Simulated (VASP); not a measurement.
All values below come from MS2 meta-GGA, VASP's PBE PAW potentials (set 64) (plane waves; VASP 6.6.1).

VASP input:

**INCAR**
```
SYSTEM = PtSe2
PREC = Accurate
ENCUT = 520
EDIFF = 1E-6
NELM = 100
ALGO = Normal
LREAL = .FALSE.
LASPH = .TRUE.
ISMEAR = 1
SIGMA = 0.1
METAGGA = MS2
LMIXTAU = .TRUE.
LMAXMIX = 6
LWAVE = .FALSE.
LCHARG = .FALSE.
IBRION = 2
ISIF = 3
NSW = 60
EDIFFG = -0.02
```

**KPOINTS**
```
Automatic mesh
0
Gamma
9 9 6
0 0 0
```

File POSCAR:
```
PtSe2
1
    1.8862792955    -3.2671318293     0.0000000000
    1.8862792955     3.2671318293     0.0000000000
   -0.0000000000     0.0000000000     4.8894208576
Pt Se
1 2
Direct
  0.0000000000   0.0000000000   0.0000000000
  0.3333330000   0.6666670000   0.2564063801
  0.6666670000   0.3333330000   0.7435936199
```

POTCAR, in this order: Pt Se (PBE.64 set). Program: vasp_std.

The run wrote:

### OSZICAR
```
...
  11 F= 0.21178808E+01 E0= 0.21178237E+01  d E =-.258891E-01
       N       E                     dE             d eps       ncg     rms          rms(c)
DAV:   1     0.211315347690E+01   -0.47279E-02   -0.17705E-01  1860   0.329E+00    0.401E-01
DAV:   2     0.211567999786E+01    0.25265E-02   -0.22652E-02  1972   0.170E+00    0.227E-01
DAV:   3     0.211605638449E+01    0.37639E-03   -0.23453E-03  2133   0.611E-01    0.872E-02
DAV:   4     0.211624578698E+01    0.18940E-03   -0.15664E-03  1993   0.329E-01    0.567E-02
DAV:   5     0.211617813175E+01   -0.67655E-04   -0.11237E-04  2126   0.126E-01    0.323E-02
DAV:   6     0.211619961375E+01    0.21482E-04   -0.40806E-05  2168   0.695E-02    0.192E-02
DAV:   7     0.211617187709E+01   -0.27737E-04   -0.34666E-05  2007   0.667E-02    0.387E-03
DAV:   8     0.211618006554E+01    0.81885E-05   -0.30383E-06  1878   0.185E-02    0.312E-03
DAV:   9     0.211617131700E+01   -0.87485E-05   -0.86519E-07  1217   0.113E-02    0.179E-03
DAV:  10     0.211617887316E+01    0.75562E-05   -0.62547E-07   986   0.947E-03    0.738E-04
DAV:  11     0.211617514535E+01   -0.37278E-05   -0.11186E-07   944   0.423E-03    0.387E-04
DAV:  12     0.211617630238E+01    0.11570E-05   -0.91538E-09   972   0.918E-04    0.179E-04
DAV:  13     0.211617532858E+01   -0.97380E-06   -0.88645E-09   944   0.113E-03
  12 F= 0.21161753E+01 E0= 0.21161147E+01  d E =-.170550E-02
       N       E                     dE             d eps       ncg     rms          rms(c)
DAV:   1     0.208544366776E+01   -0.30733E-01   -0.15802E+00  1860   0.981E+00    0.120E+00
DAV:   2     0.210755046094E+01    0.22107E-01   -0.20609E-01  1979   0.509E+00    0.690E-01
DAV:   3     0.211119930802E+01    0.36488E-02   -0.20946E-02  2119   0.183E+00    0.269E-01
DAV:   4     0.211279130628E+01    0.15920E-02   -0.14684E-02  2070   0.100E+00    0.175E-01
DAV:   5     0.211225578543E+01   -0.53552E-03   -0.10372E-03  2098   0.382E-01    0.982E-02
DAV:   6     0.211231221509E+01    0.56430E-04   -0.31302E-04  2203   0.192E-01    0.583E-02
DAV:   7     0.211219336839E+01   -0.11885E-03   -0.30247E-04  2021   0.195E-01    0.122E-02
DAV:   8     0.211220800088E+01    0.14632E-04   -0.23530E-05  2182   0.503E-02    0.973E-03
DAV:   9     0.211218595241E+01   -0.22048E-04   -0.55329E-06  2049   0.282E-02    0.577E-03
DAV:  10     0.211220801459E+01    0.22062E-04   -0.63852E-06  2035   0.293E-02    0.272E-03
DAV:  11     0.211219613932E+01   -0.11875E-04   -0.12563E-06  1189   0.138E-02    0.124E-03
DAV:  12     0.211219960893E+01    0.34696E-05   -0.11944E-07   951   0.369E-03    0.341E-04
DAV:  13     0.211219602947E+01   -0.35795E-05   -0.75861E-08   951   0.330E-03    0.241E-04
DAV:  14     0.211219752727E+01    0.14978E-05   -0.12275E-08   951   0.122E-03    0.119E-04
DAV:  15     0.211219689992E+01   -0.62736E-06   -0.29720E-09   944   0.567E-04
  13 F= 0.21121969E+01 E0= 0.21121211E+01  d E =-.568393E-02
       N       E                     dE             d eps       ncg     rms          rms(c)
DAV:   1     0.200334107250E+01   -0.10886E+00   -0.61862E+00  1860   0.194E+01    0.241E+00
DAV:   2     0.208914912756E+01    0.85808E-01   -0.82903E-01  1986   0.101E+01    0.140E+00
DAV:   3     0.210485689307E+01    0.15708E-01   -0.82356E-02  2063   0.363E+00    0.558E-01
DAV:   4     0.211127013405E+01    0.64132E-02   -0.60599E-02  2084   0.202E+00    0.359E-01
DAV:   5     0.210910806089E+01   -0.21621E-02   -0.44078E-03  2105   0.790E-01    0.196E-01
DAV:   6     0.210920361716E+01    0.95556E-04   -0.10386E-03  2161   0.352E-01    0.118E-01
DAV:   7     0.210885619809E+01   -0.34742E-03   -0.10827E-03  2168   0.363E-01    0.240E-02
DAV:   8     0.210885135934E+01   -0.48387E-05   -0.66778E-05  2273   0.794E-02    0.198E-02
DAV:   9     0.210882099593E+01   -0.30363E-04   -0.14209E-05  2049   0.406E-02    0.135E-02
DAV:  10     0.210886149979E+01    0.40504E-04   -0.25533E-05  2231   0.574E-02    0.531E-03
DAV:  11     0.210883737475E+01   -0.24125E-04   -0.45328E-06  1951   0.253E-02    0.260E-03
DAV:  12     0.210884285507E+01    0.54803E-05   -0.27743E-07  1000   0.510E-03    0.512E-04
DAV:  13     0.210883743972E+01   -0.54154E-05   -0.22971E-07  1175   0.551E-03    0.390E-04
DAV:  14     0.210883977267E+01    0.23330E-05   -0.33638E-08   951   0.196E-03    0.210E-04
DAV:  15     0.210883948952E+01   -0.28315E-06   -0.66527E-09   951   0.795E-04
  14 F= 0.21088395E+01 E0= 0.21087259E+01  d E =-.904134E-02
       N       E                     dE             d eps       ncg     rms          rms(c)
DAV:   1     0.210831383712E+01   -0.52594E-03   -0.29698E-02  1860   0.134E+00    0.164E-01
DAV:   2     0.210872590911E+01    0.41207E-03   -0.37829E-03  1979   0.694E-01    0.926E-02
DAV:   3     0.210878999538E+01    0.64086E-04   -0.39586E-04  2077   0.252E-01    0.353E-02
DAV:   4     0.210882844653E+01    0.38451E-04   -0.26704E-04  2098   0.134E-01    0.232E-02
DAV:   5     0.210881310708E+01   -0.15339E-04   -0.18781E-05  2140   0.513E-02    0.134E-02
DAV:   6     0.210882269329E+01    0.95862E-05   -0.74733E-06  2182   0.297E-02    0.812E-03
DAV:   7     0.210881190294E+01   -0.10790E-04   -0.64613E-06  1958   0.286E-02    0.171E-03
DAV:   8     0.210881586728E+01    0.39643E-05   -0.56504E-07  1105   0.807E-03    0.131E-03
DAV:   9     0.210881219499E+01   -0.36723E-05   -0.14464E-07   951   0.447E-03    0.741E-04
DAV:  10     0.210881535450E+01    0.31595E-05   -0.96853E-08   951   0.365E-03    0.308E-04
DAV:  11     0.210881370167E+01   -0.16528E-05   -0.20229E-08   937   0.179E-03    0.159E-04
DAV:  12     0.210881423271E+01    0.53104E-06   -0.16648E-09   930   0.404E-04
  15 F= 0.21088142E+01 E0= 0.21086984E+01  d E =-.906660E-02
       N       E                     dE             d eps       ncg     rms          rms(c)
DAV:   1     0.210865559486E+01   -0.15811E-03   -0.13112E-03  1902   0.264E-01    0.214E-02
DAV:   2     0.210865265467E+01   -0.29402E-05   -0.71252E-05  2000   0.716E-02    0.112E-02
DAV:   3     0.210864963979E+01   -0.30149E-05   -0.69313E-06  2322   0.265E-02    0.555E-03
DAV:   4     0.210865213507E+01    0.24953E-05   -0.45797E-06  1972   0.206E-02    0.406E-03
DAV:   5     0.210865170018E+01   -0.43489E-06   -0.24853E-07   965   0.598E-03
  16 F= 0.21086517E+01 E0= 0.21085363E+01  d E =-.162533E-03
       N       E                     dE             d eps       ncg     rms          rms(c)
DAV:   1     0.210828190910E+01   -0.37023E-03   -0.11785E-02  1902   0.791E-01    0.642E-02
DAV:   2     0.210824531375E+01   -0.36595E-04   -0.64171E-04  1993   0.215E-01    0.335E-02
DAV:   3     0.210823624200E+01   -0.90717E-05   -0.62564E-05  2308   0.796E-02    0.166E-02
DAV:   4     0.210824648068E+01    0.10239E-04   -0.41109E-05  2133   0.616E-02    0.122E-02
DAV:   5     0.210824520008E+01   -0.12806E-05   -0.23514E-06  2009   0.180E-02    0.674E-03
DAV:   6     0.210824625606E+01    0.10560E-05   -0.11006E-06  1399   0.109E-02    0.124E-03
DAV:   7     0.210824534306E+01   -0.91301E-06   -0.31917E-07   965   0.630E-03
  17 F= 0.21082453E+01 E0= 0.21081313E+01  d E =-.568890E-03
       N       E                     dE             d eps       ncg     rms          rms(c)
DAV:   1     0.210793956448E+01   -0.30669E-03   -0.47173E-02  1902   0.158E+00    0.129E-01
DAV:   2     0.210778466550E+01   -0.15490E-03   -0.25752E-03  1993   0.431E-01    0.673E-02
DAV:   3     0.210776505438E+01   -0.19611E-04   -0.24848E-04  2308   0.159E-01    0.335E-02
DAV:   4     0.210779546980E+01    0.30415E-04   -0.16659E-04  2126   0.124E-01    0.243E-02
DAV:   5     0.210779271586E+01   -0.27539E-05   -0.95378E-06  2434   0.359E-02    0.135E-02
DAV:   6     0.210779448982E+01    0.17740E-05   -0.44547E-06  1944   0.215E-02    0.257E-03
DAV:   7     0.210779254047E+01   -0.19494E-05   -0.11679E-06  1413   0.127E-02    0.127E-03
DAV:   8     0.210779336595E+01    0.82549E-06   -0.28778E-07   958   0.607E-03
  18 F= 0.21077934E+01 E0= 0.21076819E+01  d E =-.102087E-02
```

**OUTCAR**
```
------------------------ aborting loop because EDIFF is reached ----------------------------------------
  FORCE on cell =-STRESS in cart. coord.  units (eV):
  Direction    XX          YY          ZZ          XY          YZ          ZX
  --------------------------------------------------------------------------------------
  Total        0.0400217      0.0400217     -0.0171367     -0.0000000     -0.0000000      0.0000000
  in kB        0.9254453      0.9254454     -0.3962616     -0.0000000     -0.0000000      0.0000000
  external PRESSURE =       0.4848764 kB  Pullay stress =       0.0000000 kB
  volume of cell :       69.29
      direct lattice vectors                 reciprocal lattice vectors
     1.850266020 -3.204754991 -0.000000000     0.270231412 -0.156018167  0.000000000
     1.850266020  3.204754991  0.000000000     0.270231412  0.156018167 -0.000000000
     0.000000000  0.000000000  5.842473052    -0.000000000 -0.000000000  0.171160396
 POSITION                                       TOTAL-FORCE (eV/Angst)
 -----------------------------------------------------------------------------------
      0.00000      0.00000      0.00000         0.000000      0.000000      0.000000
      1.85027      1.06825      1.29628        -0.000000     -0.000000     -0.010077
      1.85027     -1.06825      4.54620         0.000000      0.000000      0.010077
 -----------------------------------------------------------------------------------
    total drift:                                0.000000      0.000000      0.000000
  FREE ENERGIE OF THE ION-ELECTRON SYSTEM (eV)
  ---------------------------------------------------
  free  energy   TOTEN  =         2.1077933660 eV

  energy  without entropy=        2.1074590122  energy(sigma->0) =        2.10768191

 reached required accuracy - stopping structural energy minimisation
```
(Selected blocks of OUTCAR.)

### CONTCAR
```
PtSe2
   1.00000000000000
     1.8502660197727128   -3.2047549908696276   -0.0000000000000002
     1.8502660197727128    3.2047549908696276    0.0000000000000002
     0.0000000000000001    0.0000000000000002    5.8424730521612789
  Pt              Se
     1     2
Direct
     0.0000000000000000    0.0000000000000000    0.0000000000000000
     0.3333330000000032    0.6666669999999968    0.2218710097122236
     0.6666669999999968    0.3333330000000032    0.7781289902877765
```

Energy and stress use the plane-wave basis of the starting cell.

The compound is PtSe2 in the 1T layered structure. This run relaxes it. Symmetry was kept, so distortions that lower it aren't found. The start is the result of an earlier pass.
